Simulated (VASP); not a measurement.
Computed with PBE GGA, VASP's PBE PAW potentials (set 64) (plane waves; VASP).

The input files of a VASP run:

File POSCAR:
```
Ni
1
    0.0000000000     1.7563027038     1.7563027038
    1.7563027038    -0.0000000000     1.7563027038
    1.7563027038     1.7563027038     0.0000000000
Ni
1
Direct
  0.0000000000   0.0000000000   0.0000000000
```

File KPOINTS:
```
Automatic mesh
0
Gamma
16 16 16
0 0 0
```

**INCAR**
```
# general
SYSTEM   =  Ni
PREC     =  Accurate
ENCUT    =  400
LREAL    =  .False.
LASPH    =  .True.

# electronic loop
EDIFF    =  1E-6
NELM     =  100
ALGO     =  Normal
LMAXMIX  =  4

# smearing
ISMEAR   =  1   # Methfessel-Paxton
SIGMA    =  0.1   # width (eV)

# functional
GGA      =  PE   # PBE

# spin
ISPIN    =  2   # spin-polarised

# ions
IBRION   =  2   # conjugate gradients
NSW      =  60
ISIF     =  3   # ions, shape and volume
EDIFFG   =  -0.01

# output
LWAVE    =  .False.
LCHARG   =  .False.
LORBIT   =  10
```

POTCAR, in this order: Ni (PBE.64 set). Program: vasp_std. The INCAR's line for the spin-polarised start is left out here.

The run wrote:

OSZICAR:
```
       N       E                     dE             d eps       ncg     rms          rms(c)
DAV:   1     0.182183618108E+02    0.18218E+02   -0.41185E+03  5444   0.117E+03
DAV:   2    -0.618917449201E+01   -0.24408E+02   -0.23538E+02  5285   0.149E+02
DAV:   3    -0.648943684775E+01   -0.30026E+00   -0.29944E+00  6066   0.215E+01
DAV:   4    -0.649200537191E+01   -0.25685E-02   -0.25683E-02  5924   0.179E+00
DAV:   5    -0.649206482132E+01   -0.59449E-04   -0.59449E-04  5970   0.232E-01    0.993E+00
DAV:   6    -0.581539252800E+01    0.67667E+00   -0.16934E+01  5467   0.666E+01    0.595E+00
DAV:   7    -0.549015146492E+01    0.32524E+00   -0.28344E+00  5503   0.256E+01    0.193E+00
DAV:   8    -0.547433536988E+01    0.15816E-01   -0.21509E-02  7338   0.170E+00    0.932E-01
DAV:   9    -0.547203718409E+01    0.22982E-02   -0.16890E-03  7643   0.410E-01    0.250E-01
DAV:  10    -0.547152088526E+01    0.51630E-03   -0.69078E-04  6706   0.223E-01    0.345E-02
DAV:  11    -0.547152491274E+01   -0.40275E-05   -0.22114E-05  6774   0.561E-02    0.319E-02
DAV:  12    -0.547152562132E+01   -0.70858E-06   -0.89522E-07  2957   0.124E-02
   1 F= -.54715256E+01 E0= -.54716769E+01  d E =-.547153E+01  mag=     0.5934
```

**OUTCAR**
```
------------------------ aborting loop because EDIFF is reached ----------------------------------------
  FORCE on cell =-STRESS in cart. coord.  units (eV):
  Direction    XX          YY          ZZ          XY          YZ          ZX
  --------------------------------------------------------------------------------------
  Total       -0.0007044     -0.0007044     -0.0007044      0.0000000      0.0000000     -0.0000000
  in kB       -0.1041672     -0.1041672     -0.1041672      0.0000000      0.0000000     -0.0000000
  external PRESSURE =      -0.1041672 kB  Pullay stress =       0.0000000 kB
  volume of cell :       10.83
      direct lattice vectors                 reciprocal lattice vectors
     0.000000000  1.756302704  1.756302704    -0.284688966  0.284688966  0.284688966
     1.756302704  0.000000000  1.756302704     0.284688966 -0.284688966  0.284688966
     1.756302704  1.756302704  0.000000000     0.284688966  0.284688966 -0.284688966
 POSITION                                       TOTAL-FORCE (eV/Angst)
 -----------------------------------------------------------------------------------
      0.00000      0.00000      0.00000         0.000000      0.000000      0.000000
 -----------------------------------------------------------------------------------
    total drift:                                0.000000      0.000000      0.000000
  FREE ENERGIE OF THE ION-ELECTRON SYSTEM (eV)
  ---------------------------------------------------
  free  energy   TOTEN  =        -5.4715256213 eV

  energy  without entropy=       -5.4719795787  energy(sigma->0) =       -5.47167694

 total charge

# of ion       s       p       d       tot
------------------------------------------
    1        0.499   0.501   8.315   9.315

 magnetization (x)

# of ion       s       p       d       tot
------------------------------------------
    1       -0.007  -0.025   0.637   0.605

 reached required accuracy - stopping structural energy minimisation
```
(Selected blocks of OUTCAR.)

The run has a spin-polarised start.

The structure comes from a computed database's Ni entry (Fm-3m); how it stands against other phases isn't given here. It was relaxed first. The start is the result of an earlier pass.
